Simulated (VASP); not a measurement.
Consider the following.

```xyz
2
Lattice="0.0514 2.5700 2.5700 2.5700 0.0514 2.5700 2.6214 2.6214 0.0000" Properties=species:S:1:pos:R:3 pbc="T T T"
Li     0.0000     0.0000     0.0000
Cl     2.6214     2.6214     2.5700
```

Calculation: PBE GGA, VASP's PBE PAW potentials (set 64) (plane waves; VASP). Settings: 600 eV cut-off, 8×8×8 Γ-centred mesh, Gaussian smearing of 0.050 eV, potentials Li_sv Cl.

**Question.** Predict the energy per atom (σ→0), band gap (on the k-mesh) with the smallest direct gap where there is one.

**Answer.** 
| Quantity | Result |
|---|---|
| band gap (on the k-mesh) | 6.17 eV |
| smallest direct gap (on the k-mesh) | 6.17 eV |
| energy per atom (σ→0) | -3.691 eV/atom |

The compound is LiCl in the rock salt structure. This cell was strained or had an atom moved on purpose.
